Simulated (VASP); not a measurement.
Calculation: RPBE GGA, VASP's PBE PAW potentials (set 64) (plane waves; VASP).

The input files of a VASP run:

INCAR:
```
SYSTEM = MnAs
PREC = Accurate
ENCUT = 520
EDIFF = 1E-7
NELM = 100
ALGO = Normal
LREAL = .FALSE.
LASPH = .TRUE.
ISMEAR = 0
SIGMA = 0.05
GGA = RP
LMAXMIX = 4
ISPIN = 2
MAGMOM = 3.2 3.2 -0.1 -0.1
LORBIT = 11
LWAVE = .FALSE.
LCHARG = .FALSE.
ICHARG = 11
```

File KPOINTS:
```
k-points along high-symmetry lines
10
Line-mode
Reciprocal
  0.000000   0.000000   0.000000 ! GAMMA
  0.000000   0.500000   0.000000 ! M

  0.000000   0.500000   0.000000 ! M
 -0.333333   0.666667   0.000000 ! K

 -0.333333   0.666667   0.000000 ! K
  0.000000   0.000000   0.000000 ! GAMMA

  0.000000   0.000000   0.000000 ! GAMMA
  0.000000   0.000000   0.500000 ! A

  0.000000   0.000000   0.500000 ! A
  0.000000   0.500000   0.500000 ! L

  0.000000   0.500000   0.500000 ! L
 -0.333333   0.666667   0.500000 ! H

 -0.333333   0.666667   0.500000 ! H
  0.000000   0.000000   0.500000 ! A

  0.000000   0.500000   0.500000 ! L
  0.000000   0.500000   0.000000 ! M

 -0.333333   0.666667   0.500000 ! H
 -0.333333   0.666667   0.000000 ! K
```

**POSCAR**
```
MnAs
1.0
  1.8734056271  -3.2448332164   0.0000000000
  1.8734056271   3.2448332164   0.0000000000
  0.0000000000   0.0000000000   5.5827799573
Mn As
2 2
Direct
  0.0000000000   0.0000000000   0.5000000000
  0.0000000000   0.0000000000   0.0000000000
  0.3333330000   0.6666670000   0.2500000000
  0.6666670000   0.3333330000   0.7500000000
```

POTCAR, in this order: Mn_pv As (PBE.64 set). Program: vasp_std. Read from the step before: CHGCAR.

Output

File OSZICAR:
```
       N       E                     dE             d eps       ncg     rms          rms(c)
DAV:   1     0.328146494201E+03    0.32815E+03   -0.20362E+04  9560   0.155E+03
DAV:   2    -0.848354633843E+01   -0.33663E+03   -0.32527E+03  9232   0.423E+02
DAV:   3    -0.258991048067E+02   -0.17416E+02   -0.16816E+02 10830   0.103E+02
DAV:   4    -0.262672690924E+02   -0.36816E+00   -0.36627E+00  9513   0.138E+01
DAV:   5    -0.262724741695E+02   -0.52051E-02   -0.52043E-02 10181   0.191E+00
DAV:   6    -0.262726386273E+02   -0.16446E-03   -0.16446E-03  9690   0.329E-01
DAV:   7    -0.262726461010E+02   -0.74737E-05   -0.74737E-05 10332   0.675E-02
DAV:   8    -0.262726464824E+02   -0.38147E-06   -0.38195E-06  9377   0.147E-02
DAV:   9    -0.262726465036E+02   -0.21169E-07   -0.21310E-07  6965   0.339E-03
   1 F= -.26272647E+02 E0= -.26271158E+02  d E =-.297695E-02  mag=     6.3935
```

**OUTCAR**
```



 magnetization (x)

# of ion       s       p       d       tot
------------------------------------------
    1        0.037   0.025   3.103   3.165
    2        0.037   0.025   3.103   3.165
    3        0.011  -0.156   0.006  -0.139
    4        0.011  -0.156   0.006  -0.139
--------------------------------------------------
tot          0.098  -0.263   6.218   6.053
```
(Selected blocks of OUTCAR.)

File OUTCAR:
```
 val. band max:        7.0874104628   @ k =  -0.1111   0.5556   0.5000

 cond. band min:       7.0919538388   @ k =   0.0000   0.0000   0.2778



 spin component 1

 k-point     1 :       0.0000    0.0000    0.0000
  band No.  band energies     occupation
      1     -43.1685      1.00000
      2     -43.1685      1.00000
      3     -43.1571      1.00000
      4     -43.1571      1.00000
      5     -42.9488      1.00000
      6     -42.8317      1.00000
      7      -6.2168      1.00000
      8      -3.5304      1.00000
      9       0.5362      1.00000
     10       2.6310      1.00000
     11       2.6310      1.00000
     12       3.4018      1.00000
     13       3.8671      1.00000
     14       3.8671      1.00000
     15       4.1438      1.00000
     16       4.1438      1.00000
     17       5.0637      1.00000
     18       5.0638      1.00000
     19       6.5431      1.00000
     20       7.3817      0.00000
     21       7.3818      0.00000
     22       8.6409      0.00000
     23       9.6668      0.00000
     24       9.6668      0.00000
     25      10.5562      0.00000

 k-point     2 :       0.0000    0.0556    0.0000
  band No.  band energies     occupation
      1     -43.1687      1.00000
      2     -43.1686      1.00000
      3     -43.1572      1.00000
      4     -43.1571      1.00000
      5     -42.9487      1.00000
      6     -42.8317      1.00000
      7      -6.1799      1.00000
      8      -3.5260      1.00000
      9       0.5808      1.00000
     10       2.6285      1.00000
     11       2.6419      1.00000
     12       3.3939      1.00000
     13       3.8369      1.00000
     14       3.8516      1.00000
     15       4.1117      1.00000
     16       4.1571      1.00000
     17       5.0486      1.00000
     18       5.0626      1.00000
     19       6.5343      1.00000
     20       7.1161      0.21986
     21       7.3109      0.00000
     22       8.6849      0.00000
...
```

The density is held fixed in this step, so its total energy and stress have no physical meaning.

The compound is MnAs in the NiAs type structure. It was relaxed first.
